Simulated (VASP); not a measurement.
Computed with PBE GGA with D3 dispersion (zero damping), VASP's PBE PAW potentials (set 64) (plane waves; VASP 6.6.1).

The input files of a VASP run:

**POSCAR**
```
Mg3Sb2
1
    2.2823293377    -3.9531105318    -0.0000000000
    2.2823293377     3.9531105318     0.0000000000
    0.0000000000     0.0000000000     7.1668642113
Mg Sb
3 2
Direct
  0.0000000000   0.0000000000   0.0000000000
  0.3333330000   0.6666670000   0.6333438212
  0.6666670000   0.3333330000   0.3666561788
  0.3333330000   0.6666670000   0.2258464329
  0.6666670000   0.3333330000   0.7741535671
```

INCAR:
```
PREC = Accurate
GGA = PE   # PBE
SYSTEM = Mg3Sb2
ISMEAR = 0   # Gaussian
ALGO = Normal   # blocked Davidson
NELM = 100   # most electronic steps
LWAVE = F
IBRION = 2   # conjugate gradients
LASPH = T   # aspherical one-centre terms
ISIF = 3   # ions, shape and volume
IVDW = 11   # D3, zero damping
LCHARG = F
EDIFF = 1E-6
LREAL = F   # projection in real space or not
ENCUT = 520
NSW = 60
LMAXMIX = 4   # l cut-off of mixed one-centre charges
EDIFFG = -0.02   # ionic stop
SIGMA = 0.05   # width (eV)
```

### KPOINTS
```
kpoints
0
gamma
 5 5 3
```

POTCAR, in this order: Mg Sb (PBE.64 set). Program: vasp_std.

The run wrote:

### OSZICAR
```
       N       E                     dE             d eps       ncg     rms          rms(c)
DAV:   1     0.467341245899E+02    0.46734E+02   -0.51662E+03   288   0.100E+03
DAV:   2    -0.110318397267E+02   -0.57766E+02   -0.52747E+02   348   0.142E+02
DAV:   3    -0.150726018616E+02   -0.40408E+01   -0.37060E+01   380   0.365E+01
DAV:   4    -0.151697712526E+02   -0.97169E-01   -0.96922E-01   336   0.548E+00
DAV:   5    -0.151710907715E+02   -0.13195E-02   -0.13195E-02   344   0.840E-01    0.445E+00
DAV:   6    -0.146801850788E+02    0.49091E+00   -0.68142E-01   312   0.383E+00    0.277E+00
DAV:   7    -0.145765351752E+02    0.10365E+00   -0.49260E-01   340   0.338E+00    0.105E+00
DAV:   8    -0.145756209426E+02    0.91423E-03   -0.27943E-02   312   0.995E-01    0.647E-02
DAV:   9    -0.145754680263E+02    0.15292E-03   -0.12594E-03   356   0.231E-01    0.321E-02
DAV:  10    -0.145755164097E+02   -0.48383E-04   -0.11312E-04   332   0.695E-02    0.266E-02
DAV:  11    -0.145755337311E+02   -0.17321E-04   -0.23956E-05   320   0.322E-02    0.862E-03
DAV:  12    -0.145755351196E+02   -0.13885E-05   -0.32233E-06   336   0.117E-02    0.218E-03
DAV:  13    -0.145755356623E+02   -0.54273E-06   -0.94312E-07   224   0.546E-03
   1 F= -.15842782E+02 E0= -.15842256E+02  d E =-.158428E+02
       N       E                     dE             d eps       ncg     rms          rms(c)
DAV:   1    -0.145745481845E+02    0.98694E-03   -0.11361E-02   340   0.593E-01    0.591E-02
DAV:   2    -0.145743656781E+02    0.18251E-03   -0.53660E-04   320   0.150E-01    0.334E-02
DAV:   3    -0.145742891396E+02    0.76539E-04   -0.18381E-04   352   0.693E-02    0.765E-03
DAV:   4    -0.145742881034E+02    0.10362E-05   -0.13571E-05   316   0.228E-02    0.332E-03
DAV:   5    -0.145742882697E+02   -0.16632E-06   -0.12509E-06   212   0.701E-03
   2 F= -.15843441E+02 E0= -.15843011E+02  d E =-.659327E-03
       N       E                     dE             d eps       ncg     rms          rms(c)
DAV:   1    -0.145732221421E+02    0.10660E-02   -0.57981E-03   340   0.423E-01    0.422E-02
DAV:   2    -0.145731284106E+02    0.93731E-04   -0.27250E-04   320   0.107E-01    0.239E-02
DAV:   3    -0.145730886529E+02    0.39758E-04   -0.98016E-05   352   0.505E-02    0.534E-03
DAV:   4    -0.145730883632E+02    0.28976E-06   -0.70291E-06   308   0.165E-02
   3 F= -.15843609E+02 E0= -.15843247E+02  d E =-.827055E-03
       N       E                     dE             d eps       ncg     rms          rms(c)
DAV:   1    -0.145728502391E+02    0.23841E-03   -0.17494E-04   344   0.741E-02    0.735E-03
DAV:   2    -0.145728474951E+02    0.27440E-05   -0.83646E-06   324   0.187E-02    0.415E-03
DAV:   3    -0.145728464496E+02    0.10455E-05   -0.30132E-06   320   0.891E-03    0.940E-04
DAV:   4    -0.145728465255E+02   -0.75898E-07   -0.22675E-07   176   0.313E-03
   4 F= -.15843612E+02 E0= -.15843262E+02  d E =-.830414E-03
       N       E                     dE             d eps       ncg     rms          rms(c)
DAV:   1    -0.145743119014E+02   -0.14655E-02   -0.11707E-03   324   0.213E-01    0.245E-02
DAV:   2    -0.145742801374E+02    0.31764E-04   -0.68777E-05   320   0.515E-02    0.150E-02
DAV:   3    -0.145742697614E+02    0.10376E-04   -0.30451E-05   332   0.261E-02    0.353E-03
DAV:   4    -0.145742688905E+02    0.87089E-06   -0.90801E-07   184   0.711E-03
   5 F= -.15843736E+02 E0= -.15843406E+02  d E =-.123808E-03
       N       E                     dE             d eps       ncg     rms          rms(c)
DAV:   1    -0.145755493650E+02   -0.12796E-02   -0.10085E-03   324   0.198E-01    0.223E-02
DAV:   2    -0.145755220984E+02    0.27267E-04   -0.58992E-05   320   0.477E-02    0.136E-02
DAV:   3    -0.145755130847E+02    0.90137E-05   -0.26044E-05   332   0.241E-02    0.340E-03
DAV:   4    -0.145755123057E+02    0.77902E-06   -0.77471E-07   184   0.658E-03
   6 F= -.15843768E+02 E0= -.15843457E+02  d E =-.155690E-03
       N       E                     dE             d eps       ncg     rms          rms(c)
DAV:   1    -0.145749027230E+02    0.61036E-03   -0.62106E-04   296   0.172E-01    0.121E-02
DAV:   2    -0.145748964349E+02    0.62881E-05   -0.20345E-05   336   0.314E-02    0.785E-03
DAV:   3    -0.145748953680E+02    0.10668E-05   -0.73901E-06   328   0.131E-02    0.176E-03
DAV:   4    -0.145748955725E+02   -0.20449E-06   -0.17467E-07   168   0.320E-03
   7 F= -.15843865E+02 E0= -.15843578E+02  d E =-.976487E-04
```

File OUTCAR:
```
------------------------ aborting loop because EDIFF is reached ----------------------------------------
 Edisp (eV)   -1.26897
  FORCE on cell =-STRESS in cart. coord.  units (eV):
  Direction    XX          YY          ZZ          XY          YZ          ZX
  --------------------------------------------------------------------------------------
  Total      -0.02163    -0.02163    -0.04759     0.00000     0.00000     0.00000
  in kB      -0.26821    -0.26821    -0.59016     0.00000     0.00000     0.00000
  external pressure =       -0.38 kB  Pullay stress =        0.00 kB
  volume of cell :      129.20
      direct lattice vectors                 reciprocal lattice vectors
     2.275799978 -3.941801347  0.000000000     0.219702964 -0.126845560 -0.000000000
     2.275799978  3.941801347 -0.000000000     0.219702964  0.126845560 -0.000000000
     0.000000000  0.000000000  7.201042200    -0.000000000  0.000000000  0.138868788
 POSITION                                       TOTAL-FORCE (eV/Angst)
 -----------------------------------------------------------------------------------
      0.00000      0.00000      7.20104         0.000000      0.000000     -0.000000
      2.27580      1.31394      4.55401        -0.000000      0.000000     -0.012422
      2.27580     -1.31394      2.64703         0.000000      0.000000      0.012422
      2.27580      1.31394      1.62271        -0.000000      0.000000      0.003982
      2.27580     -1.31394      5.57833         0.000000     -0.000000     -0.003982
 -----------------------------------------------------------------------------------
    total drift:                               -0.000000     -0.000000     -0.000000
  FREE ENERGIE OF THE ION-ELECTRON SYSTEM (eV)
  ---------------------------------------------------
  free  energy   TOTEN  =       -15.8438654036 eV

  energy  without entropy=      -15.8432912845  energy(sigma->0) =      -15.84357834

 reached required accuracy - stopping structural energy minimisation
```
(Selected blocks of OUTCAR.)

CONTCAR:
```
Mg3Sb2
   1.00000000000000
     2.2757999777529978   -3.9418013472620204    0.0000000000000000
     2.2757999777529978    3.9418013472620204   -0.0000000000000000
     0.0000000000000000    0.0000000000000000    7.2010422001803267
  Mg              Sb
     3     2
Direct
     0.0000000000000000    0.0000000000000000    1.0000000000000000
     0.3333330000000032    0.6666669999999968    0.6324100699657681
     0.6666669999999968    0.3333330000000032    0.3675899300342317
     0.3333330000000032    0.6666669999999968    0.2253439159734797
     0.6666669999999968    0.3333330000000032    0.7746560840265203
```

The compound is Mg3Sb2 in the a-la2o3 structure. This run relaxes it. Symmetry was kept, so distortions that lower it aren't found. The start is the result of an earlier pass.
